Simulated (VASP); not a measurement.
OSZICAR of a VASP run on ZrSe$_{2}$ (1T layered):

### OSZICAR
```
       N       E                     dE             d eps       ncg     rms          rms(c)
DAV:   1     0.135815043791E+03    0.13582E+03   -0.11097E+04  1120   0.127E+03
DAV:   2    -0.418617446922E+02   -0.17768E+03   -0.17573E+03  1488   0.304E+02
DAV:   3    -0.598046296998E+02   -0.17943E+02   -0.17435E+02  2128   0.711E+01
DAV:   4    -0.605384869129E+02   -0.73386E+00   -0.72233E+00  1184   0.144E+01
DAV:   5    -0.605623666023E+02   -0.23880E-01   -0.23710E-01  1824   0.224E+00    0.627E+01
DAV:   6    -0.370182227987E+02    0.23544E+02   -0.36088E+02  1120   0.780E+01    0.303E+01
DAV:   7    -0.271727076661E+02    0.98455E+01   -0.21367E+01  1584   0.421E+01    0.196E+01
DAV:   8    -0.306238081730E+02   -0.34511E+01   -0.20477E+01  1440   0.305E+01    0.156E+01
DAV:   9    -0.312945290508E+02   -0.67072E+00   -0.25380E+00  1560   0.118E+01    0.103E+01
DAV:  10    -0.285547105884E+02    0.27398E+01   -0.24807E+00  1168   0.143E+01    0.700E+00
DAV:  11    -0.201339841206E+02    0.84207E+01   -0.71037E+00  1136   0.270E+01    0.311E+00
DAV:  12    -0.190717396222E+02    0.10622E+01   -0.66074E+00  1120   0.287E+01    0.330E+00
DAV:  13    -0.198820700589E+02   -0.81033E+00   -0.72135E-01  1592   0.115E+01    0.356E+00
DAV:  14    -0.199345992687E+02   -0.52529E-01   -0.33597E-02  1840   0.144E+00    0.370E+00
DAV:  15    -0.200616406317E+02   -0.12704E+00   -0.78432E-02  1136   0.366E+00    0.353E+00
DAV:  16    -0.215719160638E+02   -0.15103E+01   -0.18907E+00  1208   0.100E+01    0.349E+00
DAV:  17    -0.214557281279E+02    0.11619E+00   -0.22640E-01  1360   0.517E+00    0.238E+00
DAV:  18    -0.215657768762E+02   -0.11005E+00   -0.75800E-02  1192   0.329E+00    0.132E+00
DAV:  19    -0.215403199663E+02    0.25457E-01   -0.61104E-02  1536   0.248E+00    0.151E+00
DAV:  20    -0.215478473810E+02   -0.75274E-02   -0.66327E-03  1752   0.645E-01    0.169E+00
DAV:  21    -0.215637309855E+02   -0.15884E-01   -0.46097E-03  1736   0.452E-01    0.182E+00
DAV:  22    -0.215307215871E+02    0.33009E-01   -0.56384E-02  1632   0.213E+00    0.107E+00
DAV:  23    -0.215329606889E+02   -0.22391E-02   -0.60847E-03  1416   0.730E-01    0.876E-01
DAV:  24    -0.215299366317E+02    0.30241E-02   -0.13348E-03  1488   0.321E-01    0.858E-01
DAV:  25    -0.215302552774E+02   -0.31865E-03   -0.39627E-03  1408   0.567E-01    0.650E-01
DAV:  26    -0.215284693897E+02    0.17859E-02   -0.68108E-03  1680   0.547E-01    0.471E-01
DAV:  27    -0.215279568100E+02    0.51258E-03   -0.63223E-04  1400   0.219E-01    0.462E-01
DAV:  28    -0.215272749439E+02    0.68187E-03   -0.58571E-04  1408   0.206E-01    0.449E-01
DAV:  29    -0.215262848250E+02    0.99012E-03   -0.96972E-04  1232   0.310E-01    0.310E-01
DAV:  30    -0.215261348208E+02    0.15000E-03   -0.30540E-04  1488   0.157E-01    0.256E-01
DAV:  31    -0.215256616493E+02    0.47317E-03   -0.11529E-03  1664   0.265E-01    0.148E-01
DAV:  32    -0.215256561129E+02    0.55364E-05   -0.19677E-04  1424   0.148E-01    0.931E-02
DAV:  33    -0.215256344770E+02    0.21636E-04   -0.73696E-05  1416   0.723E-02    0.762E-02
DAV:  34    -0.215256228557E+02    0.11621E-04   -0.63227E-05  1368   0.813E-02    0.445E-02
DAV:  35    -0.215256095918E+02    0.13264E-04   -0.29591E-05  1696   0.486E-02    0.248E-02
DAV:  36    -0.215256049648E+02    0.46269E-05   -0.80891E-06  1480   0.253E-02    0.159E-02
DAV:  37    -0.215256044738E+02    0.49107E-06   -0.40559E-06  1576   0.169E-02    0.775E-03
DAV:  38    -0.215256049145E+02   -0.44078E-06   -0.27537E-07  1328   0.598E-03    0.466E-03
DAV:  39    -0.215256051138E+02   -0.19924E-06   -0.51738E-08   648   0.204E-03    0.418E-03
DAV:  40    -0.215256053072E+02   -0.19343E-06   -0.19179E-07   728   0.384E-03    0.224E-03
DAV:  41    -0.215256051375E+02    0.16969E-06   -0.71054E-08   568   0.193E-03    0.178E-03
DAV:  42    -0.215256050364E+02    0.10115E-06   -0.24146E-08   584   0.108E-03    0.110E-03
DAV:  43    -0.215256048721E+02    0.16426E-06   -0.76505E-09   568   0.880E-04    0.586E-04
DAV:  44    -0.215256048385E+02    0.33664E-07   -0.36116E-09   584   0.414E-04
   1 F= -.21525605E+02 E0= -.21525605E+02  d E =0.000000E+00
       N       E                     dE             ncg
       N       E                     dE             ncg
```

Problem. Which electronic solver shows in the log?

Solution. It is blocked Davidson (ALGO = Normal, or the opening steps of other solvers). The INCAR had ALGO = Normal.

Problem. Can the final energy be trusted as converged?

Solution. The run converged. It stopped with EDIFF = 1E-7, NELM = 100 (MS2 meta-GGA, plane waves, VASP's PBE PAW potentials (set 64)).

The compound is ZrSe2 in the 1T layered structure. It was relaxed first, which changed the volume by +6 %.
